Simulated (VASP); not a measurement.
These are PBEsol GGA, VASP's PBE PAW potentials (set 64) (plane waves; VASP 6.6.1) values and carry that method's errors. For the alloy's cell: Run with 520 eV cut-off, 10×10×10 Γ-centred mesh, tetrahedra with Blöchl corrections, potentials V_sv N Nb_sv.

```csv
end member,E (eV/atom),V (Å³/atom),gap (eV)
NbN (rock salt),-10.9512,10.48,0.00
VN (rock salt),-10.2810,8.46,0.00
```

An ordered cell with a fraction 0.25 of the second end member relaxes to

Space group Pm-3m (No. 221); a = b = c = 4.3191 Å, α = β = γ = 90.00°

```json
[
 {"atom": "V", "site": "1a", "symmetry": "m-3m", "x": "0.0000", "y": "0.0000", "z": "0.0000"},
 {"atom": "N", "site": "1b", "symmetry": "m-3m", "x": "0.5000", "y": "0.5000", "z": "0.5000"},
 {"atom": "N", "site": "3d", "symmetry": "4/mm.m", "x": "0.0000", "y": "0.0000", "z": "0.5000"},
 {"atom": "Nb", "site": "3c", "symmetry": "4/mm.m", "x": "0.0000", "y": "0.5000", "z": "0.5000"}
]
```

Q: Estimate the mixing energy, the deviation from a linear volume and the gap.

A: Its energy is -10.7587 eV/atom, so the mixing energy is 25 meV/atom. The volume of 10.07 Å³/atom lies +0.9 % from the linear mean. The cell is without a gap at this level.
